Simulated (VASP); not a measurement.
All values below come from RPBE GGA with D2 dispersion, VASP's PBE PAW potentials (set 64) (plane waves; VASP).

VASP ran on this input.

File KPOINTS:
```
Automatic mesh
0
Gamma
8 8 8
0 0 0
```

### INCAR
```
SYSTEM=MnSi
PREC=Accurate; ENCUT=300; LREAL=F
LASPH=T
EDIFF=1E-6; NELM=100; ALGO=Normal
LMAXMIX=4
ISMEAR=0; SIGMA=0.136
GGA=RP; IVDW=10
ISPIN=2
ISIF=2
LWAVE=F; LCHARG=F; LORBIT=11
```

**POSCAR**
```
MnSi
1
    4.4842500000     0.0000000000     0.0000000000
    0.0000000000     4.4842500000     0.0000000000
    0.0000000000     0.0000000000     4.4842500000
Mn Si
4 4
Direct
  0.3635400000   0.1364600000   0.8635400000
  0.1364600000   0.8635400000   0.3635400000
  0.8635400000   0.3635400000   0.1364600000
  0.6364600000   0.6364600000   0.6364600000
  0.6542200000   0.8457800000   0.1542200000
  0.8457800000   0.1542200000   0.6542200000
  0.1542200000   0.6542200000   0.8457800000
  0.3457800000   0.3457800000   0.3457800000
```

POTCAR, in this order: Mn_pv Si (PBE.64 set). Program: vasp_std. The INCAR's line for the spin-polarised start is left out here.

The resulting files:

### stdout
```
 POSCAR found type information on POSCAR MnSi
 POSCAR found :  2 types and       8 ions
 Reading from existing POTCAR
 Reading from existing POTCAR

 -----------------------------------------------------------------------------
|                                                                             |
|               ----> ADVICE to this user running VASP <----                  |
|                                                                             |
|     You enforced a specific xc type in the INCAR file but a different       |
|     type was found in the POTCAR file.                                      |
|     I HOPE YOU KNOW WHAT YOU ARE DOING!                                     |
|                                                                             |
 -----------------------------------------------------------------------------

 -----------------------------------------------------------------------------
|                                                                             |
|     EEEEEEE  RRRRRR   RRRRRR   OOOOOOO  RRRRRR      ###     ###     ###     |
|     E        R     R  R     R  O     O  R     R     ###     ###     ###     |
|     E        R     R  R     R  O     O  R     R     ###     ###     ###     |
|     EEEEE    RRRRRR   RRRRRR   O     O  RRRRRR       #       #       #      |
|     E        R   R    R   R    O     O  R   R                               |
|     E        R    R   R    R   O     O  R    R      ###     ###     ###     |
|     EEEEEEE  R     R  R     R  OOOOOOO  R     R     ###     ###     ###     |
|                                                                             |
|     vdw_forces_G: ERROR unsupported xc-functional:                          |
|      please define parameter VDW_S6 for this functional                     |
|                                                                             |
|       ---->  I REFUSE TO CONTINUE WITH THIS SICK JOB ... BYE!!! <----       |
|                                                                             |
 -----------------------------------------------------------------------------
```

VASP stops with an error: vdw_forces_G: ERROR unsupported xc-functional: please define parameter VDW_S6 for this functional ----> I REFUSE TO CONTINUE WITH THIS SICK JOB ... BYE!!! <----

The run has a spin-polarised start. Other spin orders were not tried in this run.

The structure comes from a computed database's MnSi entry; how it stands against other phases isn't given here. The cell was not relaxed at this level. The run is one of a series of settings (GGA = RP, IVDW = 10 against the base run), some of them coarse on purpose.
